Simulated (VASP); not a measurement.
Calculation: r2SCAN meta-GGA, VASP's PBE PAW potentials (set 64) (plane waves; VASP).

A VASP calculation is set up with these files.

KPOINTS:
```
Automatic
0
G
 7 7 7
```

### POSCAR
```
CrGe
9.5963810
  0.5000000115   0.0000000000   0.0000000000
  0.0000000000   0.5000000115   0.0000000000
  0.0000000000   0.0000000000   0.5000000115
Cr Ge
4 4
direct
  0.1379062127   0.1379062127   0.1379062127
  0.3620937873   0.8620937873   0.6379062127
  0.6379062127   0.3620937873   0.8620937873
  0.8620937873   0.6379062127   0.3620937873
  0.8410663763   0.8410663763   0.8410663763
  0.6589336237   0.1589336237   0.3410663763
  0.3410663763   0.6589336237   0.1589336237
  0.1589336237   0.3410663763   0.6589336237
```

INCAR:
```
LORBIT = 11   ! lm-projected
LCHARG = .False.
ISPIN = 2   ! spin-polarised
LEFG = .True.
SYSTEM = CrGe
EDIFF = 1E-7   ! SCF stop (eV)
ISMEAR = -5
LWAVE = .False.
ENCUT = 400   ! plane-wave cut-off (eV)
NEDOS = 601   ! DOS grid
ISIF = 2   ! forces and stress, cell fixed
LASPH = .True.   ! aspherical one-centre terms
LMAXMIX = 4   ! l cut-off of mixed one-centre charges
METAGGA = R2SCAN
LMIXTAU = .True.
NELM = 100
PREC = Accurate
ALGO = Normal   ! blocked Davidson
LREAL = .False.   ! projection in real space or not
```

**KPOINTS_OPT**
```
k-points along high-symmetry lines
8
Line-mode
Reciprocal
  0.000000   0.000000   0.000000 ! GAMMA
  0.000000   0.500000   0.000000 ! X

  0.000000   0.500000   0.000000 ! X
  0.500000   0.500000   0.000000 ! M

  0.500000   0.500000   0.000000 ! M
  0.000000   0.000000   0.000000 ! GAMMA

  0.000000   0.000000   0.000000 ! GAMMA
  0.500000   0.500000   0.500000 ! R

  0.500000   0.500000   0.500000 ! R
  0.000000   0.500000   0.000000 ! X

  0.500000   0.500000   0.500000 ! R
  0.500000   0.500000   0.000000 ! M

  0.500000   0.500000   0.000000 ! M
  0.500000   0.000000   0.000000 ! X_1
```

POTCAR, in this order: Cr_pv Ge_d (PBE.64 set). Program: vasp_std. The INCAR's line for the spin-polarised start is left out here.

Output of the run:

### OUTCAR
```
 ion  position               nearest neighbor table
   1  0.138  0.138  0.138-   5 2.47   6 2.50   7 2.50   8 2.50   7 2.69   8 2.69   6 2.69   2 2.94
                             4 2.94   2 2.94   4 2.94   3 2.94   3 2.94
   2  0.362  0.862  0.638-   6 2.47   5 2.50   7 2.50   8 2.50   7 2.69   8 2.69   5 2.69   1 2.94
                             3 2.94   1 2.94   3 2.94   4 2.94   4 2.94
   3  0.638  0.362  0.862-   7 2.47   6 2.50   5 2.50   8 2.50   8 2.69   6 2.69   5 2.69   4 2.94
                             2 2.94   2 2.94   4 2.94   1 2.94   1 2.94
   4  0.862  0.638  0.362-   8 2.47   6 2.50   7 2.50   5 2.50   6 2.69   5 2.69   7 2.69   3 2.94
                             1 2.94   1 2.94   3 2.94   2 2.94   2 2.94
   5  0.841  0.841  0.841-   1 2.47   2 2.50   3 2.50   4 2.50   3 2.69   4 2.69   2 2.69
   6  0.659  0.159  0.341-   2 2.47   1 2.50   3 2.50   4 2.50   3 2.69   4 2.69   1 2.69
   7  0.341  0.659  0.159-   3 2.47   2 2.50   1 2.50   4 2.50   4 2.69   2 2.69   1 2.69
   8  0.159  0.341  0.659-   4 2.47   2 2.50   3 2.50   1 2.50   2 2.69   1 2.69   3 2.69
  LATTYP: Found a simple cubic cell.
 ALAT       =     4.7981906102
 Subroutine PRICEL returns:
 Original cell was already a primitive cell.
 Subroutine GETGRP returns: Found 12 space group operations
The static configuration has the point symmetry C_3 .
 The point group associated with its full space group is T   .
The dynamic configuration has the point symmetry C_3 .
The overall configuration has the point symmetry C_3 .
 Subroutine INISYM returns: Found 12 space group operations
 Subroutine IBZKPT returns following result:
 Found     24 irreducible k-points:

 Following reciprocal coordinates:
            Coordinates               Weight
  0.000000  0.000000  0.000000      1.000000
  0.142857  0.000000  0.000000      6.000000
  0.285714  0.000000  0.000000      6.000000
  0.428571  0.000000  0.000000      6.000000
  0.142857  0.142857  0.000000     12.000000
  0.285714  0.142857  0.000000     12.000000
 -0.142857  0.285714  0.000000     12.000000
  0.428571  0.142857  0.000000     12.000000
 -0.142857  0.428571  0.000000     12.000000
  0.285714  0.285714  0.000000     12.000000
  0.428571  0.285714  0.000000     12.000000
 -0.285714  0.428571  0.000000     12.000000
  0.428571  0.428571  0.000000     12.000000
  0.142857  0.142857  0.142857      8.000000
  0.285714  0.142857  0.142857     24.000000
  0.428571  0.142857  0.142857     24.000000
  0.285714  0.285714  0.142857     24.000000
  0.428571  0.285714  0.142857     24.000000
 -0.285714  0.428571  0.142857     24.000000
  0.428571  0.428571  0.142857     24.000000
  0.285714  0.285714  0.285714      8.000000
  0.428571  0.285714  0.285714     24.000000
  0.428571  0.428571  0.285714     24.000000
  0.428571  0.428571  0.428571      8.000000
   k-points           NKPTS =     24   k-points in BZ     NKDIM =     24   number of bands    NBANDS=     66
   number of dos      NEDOS =    601   number of ions     NIONS =      8
   total plane-waves  NPLWV =  32768
   dimension x,y,z NGX =    32 NGY =   32 NGZ =   32
   dimension x,y,z NGXF=    64 NGYF=   64 NGZF=   64
   ions per type =               4   4
   PREC   = accura    normal or accurate (medium, high low for compatibility)
   ISTART =      0    job   : 0-new  1-cont  2-samecut
   ICHARG =      2    charge: 1-file 2-atom 10-const
   ISPIN  =      2    spin polarized calculation?
   LNONCOLLINEAR =      F non collinear calculations
   LSORBIT =      F    spin-orbit coupling
   INIWAV =      1    electr: 0-lowe 1-rand  2-diag
   ENCUT  =  400.0 eV  29.40 Ry    5.42 a.u.   7.82  7.82  7.82*2*pi/ulx,y,z
   NELM   =    100;   NELMIN=  2; NELMDL= -5     # of ELM steps
   EDIFF  = 0.1E-06   stopping-criterion for ELM
   LREAL  =      F    real-space projection
   NLSPLINE    = F    spline interpolate recip. space projectors
   LMAXMIX     =    4 max onsite mixed and CHGCAR
   VOSKOWN=      0    Vosko Wilk Nusair interpolation
   EDIFFG = 0.1E-05   stopping-criterion for IOM
   NSW    =      0    number of steps for IOM
   NBLOCK =      1;   KBLOCK =      1    inner block; outer block
...
```

**OSZICAR**
```
       N       E                     dE             d eps       ncg     rms          rms(c)
DAV:   1     0.124527603945E+04    0.12453E+04   -0.42158E+04  8158   0.366E+03
DAV:   2     0.969582130804E+02   -0.11483E+04   -0.11099E+04  6336   0.957E+02
DAV:   3    -0.119131471742E+03   -0.21609E+03   -0.20647E+03  6376   0.257E+02
DAV:   4    -0.136390628441E+03   -0.17259E+02   -0.16838E+02  7648   0.770E+01
DAV:   5    -0.136964838005E+03   -0.57421E+00   -0.57305E+00  7672   0.159E+01    0.319E+01
DAV:   6    -0.123558957453E+03    0.13406E+02   -0.12653E+02  6940   0.611E+01    0.274E+01
DAV:   7    -0.114510066885E+03    0.90489E+01   -0.32583E+01  6728   0.358E+01    0.589E+00
DAV:   8    -0.114684172141E+03   -0.17411E+00   -0.31955E+00  8248   0.622E+00    0.325E+00
DAV:   9    -0.114915496411E+03   -0.23132E+00   -0.41318E-01  8468   0.305E+00    0.177E+00
DAV:  10    -0.114947172087E+03   -0.31676E-01   -0.15517E-01  8312   0.158E+00    0.122E+00
DAV:  11    -0.114955330906E+03   -0.81588E-02   -0.38811E-02  7382   0.101E+00    0.863E-01
DAV:  12    -0.114956860832E+03   -0.15299E-02   -0.17627E-02  7344   0.572E-01    0.319E-01
DAV:  13    -0.114958911012E+03   -0.20502E-02   -0.69613E-03  7240   0.387E-01    0.132E-01
DAV:  14    -0.114959352774E+03   -0.44176E-03   -0.15563E-03  8702   0.140E-01    0.157E-01
DAV:  15    -0.114959339154E+03    0.13620E-04   -0.54845E-05  8312   0.273E-02    0.130E-01
DAV:  16    -0.114959266408E+03    0.72746E-04   -0.17216E-05  7300   0.236E-02    0.474E-02
DAV:  17    -0.114959276412E+03   -0.10005E-04   -0.32085E-05  7824   0.291E-02    0.493E-02
DAV:  18    -0.114959262858E+03    0.13555E-04   -0.20745E-06  6760   0.853E-03    0.252E-02
DAV:  19    -0.114959252320E+03    0.10538E-04   -0.45068E-07  6840   0.375E-03    0.487E-03
DAV:  20    -0.114959257320E+03   -0.50000E-05   -0.18946E-07  5512   0.244E-03    0.648E-03
DAV:  21    -0.114959254239E+03    0.30809E-05   -0.55514E-08  4558   0.135E-03    0.135E-03
DAV:  22    -0.114959253523E+03    0.71581E-06   -0.35844E-08  4514   0.998E-04    0.752E-04
DAV:  23    -0.114959254147E+03   -0.62388E-06   -0.93919E-09  4384   0.497E-04    0.157E-04
DAV:  24    -0.114959253997E+03    0.15025E-06   -0.33735E-09  4206   0.308E-04    0.100E-04
DAV:  25    -0.114959253957E+03    0.40360E-07   -0.20574E-09  4160   0.191E-04
   1 F= -.11495925E+03 E0= -.11495925E+03  d E =0.000000E+00  mag=     7.7485
       N       E                     dE             ncg
       N       E                     dE             ncg
       N       E                     dE             ncg
```

**OUTCAR**
```
------------------------ aborting loop because EDIFF is reached ----------------------------------------
  FORCE on cell =-STRESS in cart. coord.  units (eV):
  Direction    XX          YY          ZZ          XY          YZ          ZX
  --------------------------------------------------------------------------------------
  Total        0.1587168      0.1587168      0.1587168     -0.0000000     -0.0000000      0.0000000
  in kB        2.3019766      2.3019766      2.3019766     -0.0000000     -0.0000000      0.0000000
  external PRESSURE =       2.3019766 kB  Pullay stress =       0.0000000 kB
  volume of cell :      110.47
      direct lattice vectors                 reciprocal lattice vectors
     4.798190610  0.000000000  0.000000000     0.208411895  0.000000000  0.000000000
     0.000000000  4.798190610  0.000000000     0.000000000  0.208411895  0.000000000
     0.000000000  0.000000000  4.798190610     0.000000000  0.000000000  0.208411895
 POSITION                                       TOTAL-FORCE (eV/Angst)
 -----------------------------------------------------------------------------------
      0.66170      0.66170      0.66170         0.005192      0.005192      0.005192
      1.73740      4.13649      3.06080        -0.005192     -0.005192      0.005192
      3.06080      1.73740      4.13649         0.005192     -0.005192     -0.005192
      4.13649      3.06080      1.73740        -0.005192      0.005192     -0.005192
      4.03560      4.03560      4.03560         0.005514      0.005514      0.005514
      3.16169      0.76259      1.63650        -0.005514     -0.005514      0.005514
      1.63650      3.16169      0.76259         0.005514     -0.005514     -0.005514
      0.76259      1.63650      3.16169        -0.005514      0.005514     -0.005514
 -----------------------------------------------------------------------------------
    total drift:                               -0.000002     -0.000000      0.000000
  FREE ENERGIE OF THE ION-ELECTRON SYSTEM (eV)
  ---------------------------------------------------
  free  energy   TOTEN  =      -114.9592539567 eV

  energy  without entropy=     -114.9592539567  energy(sigma->0) =     -114.95925396

 total charge

# of ion       s       p       d       tot
------------------------------------------
    1        0.418   6.305   4.214  10.937
    2        0.418   6.305   4.214  10.937
    3        0.418   6.305   4.214  10.937
    4        0.418   6.305   4.214  10.937
    5        1.112   1.296  10.091  12.499
    6        1.112   1.296  10.091  12.499
    7        1.112   1.296  10.091  12.499
    8        1.112   1.296  10.091  12.499
--------------------------------------------------
tot          6.122  30.402  57.220  93.744

 magnetization (x)

# of ion       s       p       d       tot
------------------------------------------
    1       -0.001   0.013   2.027   2.040
    2       -0.001   0.013   2.027   2.040
    3       -0.001   0.013   2.027   2.040
    4       -0.001   0.013   2.027   2.040
    5       -0.037  -0.117   0.017  -0.136
    6       -0.037  -0.117   0.017  -0.136
    7       -0.037  -0.117   0.017  -0.136
    8       -0.037  -0.117   0.017  -0.136
--------------------------------------------------
tot         -0.153  -0.413   8.179   7.614
```
(Selected blocks of OUTCAR.)

The run has a spin-polarised start. For a metal the tetrahedron method with Blöchl corrections gives inexact stress and forces.

The structure comes from a computed database's CrGe entry (P2_13); how it stands against other phases isn't given here. It was relaxed first.
